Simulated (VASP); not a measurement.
Entries from a set of simulations; values are calculated unless marked as measured.

```
! title: A slab model of Al(100), strained
! method: PBE; plane waves and PAW (Al) (and 1 further level or step)
! program: VASP 6.6.1
! settings of one run: PAW datasets (Al), PAW release PBE 64, 8×8×1 k-mesh, ENCUT 300 eV, ISMEAR -1, SIGMA 0.1 eV
! notes: Values taken over the cell’s volume include its vacuum. The cell in the plane was kept as given and was not relaxed here.
! work function of the clean slab: 4.27 eV
! polarisability per area of the slab or monolayer: 0.755 Å
CELL_PARAMETERS angstrom
3.98808 0.00000 0.00000
0.00000 3.98808 0.00000
0.00000 0.00000 24.15034
ATOMIC_POSITIONS crystal
Al 0.00000 0.50000 0.37238
Al 0.50000 0.00000 0.37238
Al 0.00000 0.00000 0.45789
Al 0.50000 0.50000 0.45789
Al 0.00000 0.50000 0.54211
Al 0.50000 0.00000 0.54211
Al 0.00000 0.00000 0.62762
Al 0.50000 0.50000 0.62762
```

Wall times in the study that this comes from, which may hold more runs than are used here (VASP, PBE, Al, 8 atoms, k-mesh 8×8×1, cutoff 300 eV), all on 4 MPI ranks of Intel Xeon 6975P-C (Granite Rapids), shared host:

| run | runs | wall time |
| --- | --- | --- |
| relaxation of atoms | 1 | 11 s |
| SCF, bands and DOS | 1 | 23 s |
| SCF | 2 | 8.8 to 10 s each |

[Lines on the potential files, build, host, timing and source positions are cut from VASP's logs without a mark.]

[Logs are printed without paths, hosts, clocks, repeated set-up lines and the standing remarks that a program may print on its own settings, such as how far it seeks lower states.]

[Hosts, paths, dates, database ids (printed as entryN), source tags and the programs' standing remarks are cut or masked in the printed files.]

[Runs that stopped without an error message from VASP are left out.]

[In band tables of VASP the shares of atoms and orbitals are scaled to a sum of 1 inside the atoms' spheres.]
